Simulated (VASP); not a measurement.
Given:

```
CELL_PARAMETERS angstrom
      0.00000     2.29200     2.29200
      2.29200     0.00000     2.29200
      2.29200     2.29200     0.00000
ATOMIC_POSITIONS crystal
  C  0.00000 0.00000 0.00000
  W  0.50000 0.50000 0.50000
```

Calculation: PBE GGA, VASP's PBE PAW potentials (set 64) (plane waves; VASP). Run with 400 eV cut-off, 6×6×6 Γ-centred mesh, Fermi-Dirac smearing of 0.050 eV, potentials C W_sv.

At this cut-off the stress carries a Pulay error, which pulls relaxed volumes low. Energy and stress use the plane-wave basis of the starting cell.

Question: The ions, cell shape and volume are relaxed. What does this cell relax into?

Answer: 
```
CELL_PARAMETERS angstrom
      0.00000     2.19254     2.19254
      2.19254     0.00000     2.19254
      2.19254     2.19254     0.00000
ATOMIC_POSITIONS crystal
  C  0.00000 0.00000 0.00000
  W  0.50000 0.50000 0.50000
```
Space group Fm-3m (225), at a tolerance of 0.03 Å.

Question: How do energy and volume change from the first to the last step?

Answer: The energy (σ→0) changes by -194.8 meV/atom and the volume by -12.5 %, in 5 ionic steps.

| step | E(σ→0) (eV) | max force (eV/Å) | pressure (GPa) | volume (Å³) |
|---|---|---|---|---|
| 1 | -21.1282 | 0.000 | -36.94 | 24.08 |
| 2 | -18.8138 | 0.000 | 206.51 | 15.64 |
| 3 | -21.5129 | 0.000 | -5.07 | 21.38 |
| 4 | -21.5172 | 0.000 | -1.66 | 21.18 |
| 5 | -21.5178 | 0.000 | 0.03 | 21.08 |

The structure was generated: WC was put into an ordered model structure, which need not be its known phase. This run relaxes it. Symmetry was kept, so distortions that lower it aren't found. The k-mesh is coarse (spacing up to 0.41 per Å, 2π included), so the numbers may not be converged in it. The run is one of a series of settings (EDIFFG = -0.01, IBRION = 2, ISIF = 3, NSW = 50 against the base run), some of them coarse on purpose. VASP warned that the highest band is occupied, so more bands are needed.
